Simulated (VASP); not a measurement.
Data:

```
CELL_PARAMETERS angstrom
      0.00000     3.30763     3.30763
      3.30763     0.00000     3.30763
      3.30763     3.30763     0.00000
ATOMIC_POSITIONS crystal
  Sn 0.00000 0.00000 0.00000
  Sn 0.25000 0.25000 0.25000
```

The numbers are results of vdW-DF-cx, VASP's PBE PAW potentials (set 64) (plane waves; VASP), not measurements. Run with 520 eV cut-off, 10×10×10 Γ-centred mesh, first-order Methfessel-Paxton smearing of 0.10 eV, potentials Sn_d.

Q: Give the stress tensor in GPa (positive for a compressed cell).

A: 
```
-1.08   0.00   0.00
 0.00  -1.08   0.00
 0.00   0.00  -1.08
```
The pressure is its mean diagonal, -1.08 GPa.

The compound is Sn in the diamond structure, grey tin, stable below 13 °C. This cell is one point of a volume scan, at 1.03 of the reference volume.
